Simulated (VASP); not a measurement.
GaP (relaxed from the layer:h-BN structure): computed properties

All values below come from r2SCAN meta-GGA, VASP's PBE PAW potentials (set 64) (plane waves; VASP).

space group: P-6m2 (187)
cell: a = b = 3.8800 Å, c = 14.8261 Å, α = β = 90.00°, γ = 120.00°
band gap (over mesh and band path): 1.96 eV
smallest direct gap (over mesh and band path): 2.66 eV
band-edge character: indirect, K to Γ

```yaml
crystal:
  lattice:
    - [3.87997, 0.00000, 0.00000]
    - [-1.93999, 3.36016, 0.00000]
    - [0.00000, 0.00000, 14.82608]
  atoms:
    - { symbol: Ga, position: [0.66667, 0.33333, 0.50000] }
    - { symbol: P, position: [0.33333, 0.66667, 0.50000] }
```

The cell holds vacuum, so volume and density refer to the whole cell. The cell holds a wide vacuum, so values per volume refer to the whole cell.

The cell is a hypothetical flat sheet with vacuum, built from a generated structure. Symmetry held it flat in the relaxation, whereas a free-standing GaP monolayer is expected to buckle, so the gap and lattice constant belong to the flat form only. The length c only sets the vacuum and isn't a property of the sheet.
